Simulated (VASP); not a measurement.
Data:

```yaml
crystal:
  lattice:
    - [2.84825, 1.64444, 2.33556]
    - [-2.84825, 1.64444, 2.33556]
    - [0.00000, -3.28888, 2.33556]
  atoms:
    - { symbol: Ba, position: [0.00014, 0.00014, 0.00014] }
    - { symbol: Ti, position: [0.51333, 0.51333, 0.51333] }
    - { symbol: O, position: [0.48895, 0.97972, 0.48895] }
    - { symbol: O, position: [0.48895, 0.48895, 0.97972] }
    - { symbol: O, position: [0.97972, 0.48895, 0.48895] }
```

All values below come from PBE GGA, VASP's PBE PAW potentials (set 64) (plane waves; VASP). Settings: PREC = Normal, 500 eV cut-off, 4×4×4 Γ-centred mesh, Gaussian smearing of 0.010 eV, potentials Ba_sv_GW Ti_sv_GW O_GW_new.

Unless said otherwise, spin-orbit coupling is left out, though it shifts the bands of the heavy elements here.

### Question
Predict the energy per atom (σ→0), largest force, band gap (on the k-mesh) with the smallest direct gap where there is one.

### Answer

```json
{
  "band gap (on the k-mesh)": "2.39 eV",
  "smallest direct gap (on the k-mesh)": "2.78 eV",
  "energy per atom (σ→0)": "-8768 meV/atom",
  "largest_force": "0.169 eV/Å"
}
```

The absolute energy has meaning only against runs of the same code, potentials and settings.

The structure comes from a computed database's BaTiO3 entry (R3m); how it stands against other phases isn't given here. The cell was not relaxed at this level.
